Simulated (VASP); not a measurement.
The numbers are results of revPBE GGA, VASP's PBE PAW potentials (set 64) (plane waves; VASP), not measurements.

The input files of a VASP run:

**KPOINTS**
```
Regular mesh
0
G
  4 4 1
0 0 0
```

### POSCAR
```
KNbO3
3.9997670
  1.0000000000   0.0000000000   0.0000000000
  0.0000000000   1.0000000000   0.0000000000
  0.0000000000   0.0000000000   4.5112127781
K Nb O
2 2 6
direct
  0.0000000000   0.0000000000   0.4441750000
  0.0000000000   0.0000000000   0.6674760000
  0.5000000000   0.5000000000   0.3325240000
  0.5000000000   0.5000000000   0.5558250000
  0.0000000000   0.5000000000   0.3325240000
  0.5000000000   0.0000000000   0.3325240000
  0.5000000000   0.5000000000   0.4441750000
  0.0000000000   0.5000000000   0.5558250000
  0.5000000000   0.0000000000   0.5558250000
  0.5000000000   0.5000000000   0.6674760000
```

### INCAR
```
LMAXMIX = 4
GGA = RE   ! revPBE
LCHARG = .FALSE.
ALGO = Normal
PREC = Accurate
LREAL = .FALSE.
EDIFF = 1E-6   ! SCF stop (eV)
ISIF = 2   ! forces and stress, cell fixed
ENCUT = 400   ! plane-wave cut-off (eV)
NELM = 100   ! most electronic steps
ISMEAR = 0
LWAVE = .FALSE.
LASPH = .TRUE.
SIGMA = 0.1
SYSTEM = KNbO3
```

POTCAR, in this order: K_sv Nb_sv O (PBE.64 set). Program: vasp_std.

At this cut-off the stress carries a Pulay error, which pulls relaxed volumes low. The cell holds a wide vacuum, so values per volume refer to the whole cell.

Question: Predict the energy per atom (σ→0), largest force, band gap (on the k-mesh).

Answer: 
```yaml
energy per atom (σ→0): -7.209 eV/atom
band gap (on the k-mesh): none (metal, semimetal or under 0.01 eV)
largest_force: 5.661 eV/Å
```

### OSZICAR
```
...
DAV:  24    -0.721003075051E+02   -0.22422E-03   -0.67336E-05   792   0.336E-02    0.286E-02
DAV:  25    -0.721005509496E+02   -0.24344E-03   -0.45288E-05   696   0.299E-02    0.218E-02
DAV:  26    -0.721005788019E+02   -0.27852E-04   -0.93293E-06   800   0.168E-02    0.109E-02
DAV:  27    -0.721005887974E+02   -0.99955E-05   -0.15014E-06   480   0.726E-03    0.494E-03
DAV:  28    -0.721005934943E+02   -0.46969E-05   -0.10449E-06   448   0.659E-03    0.885E-04
DAV:  29    -0.721005955495E+02   -0.20552E-05   -0.34201E-07   408   0.403E-03    0.121E-03
DAV:  30    -0.721005961093E+02   -0.55977E-06   -0.19505E-07   432   0.290E-03
   1 F= -.72100596E+02 E0= -.72094451E+02  d E =-.122901E-01
```

The cell is a sheet with vacuum, built from a database entry that may be metastable or hypothetical. It is a polar slab of perovskite layers, with NbO2 on one face and KO on the other, run without relaxation or a dipole correction. The missing gap and the large forces belong to this slab, not to bulk KNbO3, which is an insulator.
